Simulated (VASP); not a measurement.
Here is the system:

```yaml
crystal:
  lattice:
    - [0.00000, 2.16453, 2.16453]
    - [2.16453, 0.00000, 2.16453]
    - [2.16453, 2.16453, 0.00000]
  atoms:
    - { symbol: Be, position: [0.25000, 0.25000, 0.25000] }
    - { symbol: Be, position: [0.75577, 0.74423, 0.75577] }
    - { symbol: C, position: [0.00000, 0.00000, 0.00000] }
```

Calculation: PBE GGA, VASP's PBE PAW potentials (set 64) (plane waves; VASP). Settings: 600 eV cut-off, 8×8×8 Γ-centred mesh, Gaussian smearing of 0.050 eV, potentials Be C.

### Question
Give the force on each atom (eV/Å).

### Answer

| atom | Fx | Fy | Fz |
|---|---|---|---|
| Be1 | 0.000 | 0.135 | 0.000 |
| Be2 | 0.000 | -0.268 | 0.000 |
| C3 | 0.000 | 0.134 | 0.000 |

### Question
Give the stress tensor in GPa (positive for a compressed cell).

### Answer

```
 0.18   0.00  -0.36
 0.00   0.31   0.00
-0.36   0.00   0.18
```
The pressure is its mean diagonal, 0.22 GPa.

The compound is Be2C in the antifluorite structure. This cell was strained or had an atom moved on purpose.
